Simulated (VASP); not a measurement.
Given:

```xyz
2
Lattice="1.6050 -2.7799 0.0000 1.6050 2.7799 0.0000 0.0000 0.0000 5.2100" Properties=species:S:1:pos:R:3 pbc="T T T"
Mg     1.6050     0.9266     1.3025
Mg     1.6050    -0.9266     3.9075
```

These are optB86b-vdW, VASP's PBE PAW potentials (set 64) (plane waves; VASP 6.6.1) values and carry that method's errors. Numerical set-up: 520 eV cut-off, 12×12×7 Γ-centred mesh, first-order Methfessel-Paxton smearing of 0.10 eV, potentials Mg.

Energy and stress use the plane-wave basis of the starting cell.

The ions, cell shape and volume are relaxed. Give the cell that the relaxation ends in.

```xyz
2
Lattice="1.5985 -2.7686 0.0000 1.5985 2.7686 0.0000 0.0000 0.0000 5.0971" Properties=species:S:1:pos:R:3 pbc="T T T"
Mg     1.5985     0.9229     1.2743
Mg     1.5985    -0.9229     3.8229
```
Space group P6_3/mmc (194), at a tolerance of 0.03 Å.

How do energy and volume change from the first to the last step?

The energy (σ→0) changes by -3.4 meV/atom and the volume by -3.0 %, in 5 ionic steps.

| step | E(σ→0) (eV) | max force (eV/Å) | pressure (GPa) | volume (Å³) |
|---|---|---|---|---|
| 1 | -0.1742 | 0.000 | -1.01 | 46.49 |
| 2 | -0.1798 | 0.000 | -0.29 | 45.51 |
| 3 | -0.1807 | 0.000 | 0.12 | 45.02 |
| 4 | -0.1811 | 0.000 | 0.08 | 45.08 |
| 5 | -0.1811 | 0.000 | 0.05 | 45.11 |

The compound is Mg in the hcp structure. This run relaxes it. Symmetry was kept, so distortions that lower it aren't found.
